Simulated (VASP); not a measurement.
# Y: convergence, nudged elastic band

Y, defect, 15 atoms in the cell. PBE, nudged elastic band; PAW potentials Y_sv (PBE set). VASP 6.6.1.

Wanted: barrier within 0.02 eV.

Path: a Y atom hops into a neighbouring Y vacancy.

The series start from Moving images: 3; Force threshold EDIFFG (eV/Å): -0.05; Optimiser of the band: quasi-Newton, POTIM 0.3; Spring constant SPRING: -5; First guess of the path: IDPP. Each series keeps the choices made before it, and each single choice may use up half of a tolerance. Times cover all steps of a run.

## Moving images

| Moving images | Barrier (eV) | Time (s) |
|---|---|---|
| 1 | 0.552 | 1257 |
| 3 (reference) | 0.552 | 1589 |

## Force threshold EDIFFG (eV/Å)

| Force threshold EDIFFG (eV/Å) | Barrier (eV) | Time (s) |
|---|---|---|
| -0.3 | 0.678 | 680 |
| -0.1 | 0.558 | 983 |
| -0.05 | 0.552 | 1257 |
| -0.02 (reference) | 0.551 | 1167 |

## Optimiser of the band

| Optimiser of the band | Barrier (eV) | Time (s) |
|---|---|---|
| quasi-Newton, POTIM 0.3 | 0.558 | 983 |
| quasi-Newton, POTIM 0.5 | 0.581 | 860 |
| quasi-Newton, POTIM 0.3, 2 steps kept | 0.592 | 848 |
| velocity quench, POTIM 0.1 | 0.566 | 1064 |
| damped dynamics, POTIM 0.2, SMASS 0.8 | 0.580 | 1712 |
| damped dynamics, POTIM 0.1, SMASS 2 (steepest descent) | ran out of time | 5846 |

## Question

The rows run from the loosest to the tightest (no order: optimiser of the band). For each series: choose the loosest value from which every tighter one stays within half of the tolerance; where there is no order, keep the first row unless others stay within half of the tolerance and take at least 30 % less time, and then take the fastest.

## Answer

- Moving images: 1
- Force threshold EDIFFG (eV/Å): -0.1
- Optimiser of the band: quasi-Newton, POTIM 0.3

A joint check of all choices isn't shown.

## The input

INCAR.step1:
```
SYSTEM = Y
  ALGO = Normal
  EDIFF = 1E-6
  EDIFFG = -0.02
  ENCUT = 200
  IBRION = 2
  ISIF = 2
  ISMEAR = 1
  KPAR = 6
  LASPH = .True.
  LCHARG = .False.
  LREAL = .False.
  LWAVE = .False.
  NELM = 100
  NSW = 100
  POTIM = 0.5
  PREC = Normal
  SIGMA = 0.1
```

INCAR.step3, as INCAR.step1 but for:
```
- EDIFFG = -0.02
- IBRION = 2
- ISIF = 2
- KPAR = 6
- POTIM = 0.5
+ EDIFFG = -0.1
+ IBRION = 1
+ IMAGES = 1
+ KPAR = 2
+ POTIM = 0.3
+ SPRING = -5
```

KPOINTS:
```
k-points
0
Gamma
  3 3 2
```

00/POSCAR:
```
Y
1.0
    7.2948000000      0.0000000000      0.0000000000
   -3.6474000000      6.3174821156      0.0000000000
    0.0000000000      0.0000000000     11.4612000000
Y
15
Direct
    0.3333333334      0.1666666666      0.8750000000
    0.3387487906      0.6693743952      0.3750000000
    0.3309049030      0.6654524514      0.8750000000
    0.8306256048      0.1612512094      0.3750000000
    0.8345475486      0.1690950970      0.8750000000
    0.8306256047      0.6693743952      0.3750000000
    0.8345475485      0.6654524514      0.8750000000
    0.1658401361      0.3341598638      0.1254287371
    0.1658401361      0.3341598638      0.6245712629
    0.1658401361      0.8316802723      0.1254287371
    0.1658401361      0.8316802723      0.6245712629
    0.6683197276      0.3341598638      0.1254287371
    0.6683197276      0.3341598638      0.6245712629
    0.6666666666      0.8333333333      0.1261935860
    0.6666666666      0.8333333333      0.6238064140
```

01/POSCAR:
```
Y
1.0
    7.2948000000      0.0000000000      0.0000000000
   -3.6474000000      6.3174821156      0.0000000000
    0.0000000000      0.0000000000     11.4612000000
Y
15
Direct
    0.3281909970      0.1718090030      0.8668811537
    0.3308987256      0.6744025248      0.3664521796
    0.3269767818      0.6724415529      0.8668811537
    0.8255974752      0.1691012744      0.3664521796
    0.8275584471      0.1730232182      0.8668811537
    0.8264239134      0.6735760865      0.3660698707
    0.8283848853      0.6716151145      0.8672634626
    0.2444443984      0.2555556016      0.2416665482
    0.1606978458      0.3393021541      0.6164522981
    0.1579903945      0.8367086327      0.1168810352
    0.1619121221      0.8386694965      0.6164522981
    0.6632913672      0.3420096054      0.1168810352
    0.6613305034      0.3380878778      0.6164522981
    0.6624648367      0.8375351632      0.1172634597
    0.6605039729      0.8394960270      0.6160698737
```

02/POSCAR:
```
Y
1.0
    7.2948000000      0.0000000000      0.0000000000
   -3.6474000000      6.3174821156      0.0000000000
    0.0000000000      0.0000000000     11.4612000000
Y
15
Direct
    0.3230486606      0.1769513394      0.8587623074
    0.3230486606      0.6794306543      0.3579043593
    0.3230486606      0.6794306543      0.8587623074
    0.8205693457      0.1769513394      0.3579043593
    0.8205693457      0.1769513394      0.8587623074
    0.8222222222      0.6777777777      0.3571397414
    0.8222222222      0.6777777777      0.8595269253
    0.3230486606      0.1769513395      0.3579043593
    0.1555555555      0.3444444444      0.6083333333
    0.1501406529      0.8417369931      0.1083333333
    0.1579841080      0.8456587207      0.6083333333
    0.6582630068      0.3498593470      0.1083333333
    0.6543412792      0.3420158919      0.6083333333
    0.6582630068      0.8417369931      0.1083333333
    0.6543412792      0.8456587207      0.6083333333
```

POSCAR.step1:
```
Y
1.0
    7.2948000000      0.0000000000      0.0000000000
   -3.6474000000      6.3174821156      0.0000000000
    0.0000000000      0.0000000000     11.4612000000
Y
15
Direct
    0.3333333334      0.1666666666      0.8750000000
    0.3333333334      0.6666666666      0.3750000000
    0.3333333334      0.6666666666      0.8750000000
    0.8333333334      0.1666666666      0.3750000000
    0.8333333334      0.1666666666      0.8750000000
    0.8333333333      0.6666666666      0.3750000000
    0.8333333333      0.6666666666      0.8750000000
    0.1666666666      0.3333333333      0.1250000000
    0.1666666666      0.3333333333      0.6250000000
    0.1666666666      0.8333333333      0.1250000000
    0.1666666666      0.8333333333      0.6250000000
    0.6666666666      0.3333333333      0.1250000000
    0.6666666666      0.3333333333      0.6250000000
    0.6666666666      0.8333333333      0.1250000000
    0.6666666666      0.8333333333      0.6250000000
```

POSCAR.step2:
```
Y
1.0
    7.2948000000      0.0000000000      0.0000000000
   -3.6474000000      6.3174821156      0.0000000000
    0.0000000000      0.0000000000     11.4612000000
Y
15
Direct
    0.3333333334      0.1666666666      0.8750000000
    0.3333333334      0.6666666666      0.3750000000
    0.3333333334      0.6666666666      0.8750000000
    0.8333333334      0.1666666666      0.3750000000
    0.8333333334      0.1666666666      0.8750000000
    0.8333333333      0.6666666666      0.3750000000
    0.8333333333      0.6666666666      0.8750000000
    0.3333333334      0.1666666667      0.3750000000
    0.1666666666      0.3333333333      0.6250000000
    0.1666666666      0.8333333333      0.1250000000
    0.1666666666      0.8333333333      0.6250000000
    0.6666666666      0.3333333333      0.1250000000
    0.6666666666      0.3333333333      0.6250000000
    0.6666666666      0.8333333333      0.1250000000
    0.6666666666      0.8333333333      0.6250000000
```

Commands (each step's output is kept before the next begins):
```
cat potpaw_PBE.64/Y_sv/POTCAR > POTCAR
cp INCAR.step1 INCAR
cp POSCAR.step1 POSCAR
mpirun -np 6 vasp_std > vasp.out
cp POSCAR.step2 POSCAR
mpirun -np 6 vasp_std > vasp.out
# 00 and 02 hold the relaxed ends, the second shifted as a whole so that the mean position stays; the images between are interpolated (pair-distance (IDPP))
cp INCAR.step3 INCAR
mpirun -np 2 vasp_std > vasp.out
```

Limits: the cutoff lies under the usual one of these potentials, so the numbers hold a basis-set error; the cell holds 15 atoms, so the vacancy or interstitial meets its own images and the barrier isn't that of a lone defect; the middle image stays on the straight, symmetric line between the sites; a way around it wasn't tried; a single image in the middle can't show two humps with a dip between them, and says nothing of the springs.

The chosen input took VASP 6.6.1 983 s on 6 cores (Intel Xeon Platinum 8259CL @ 2.50GHz (Skylake/Cascade Lake)), a shared host.
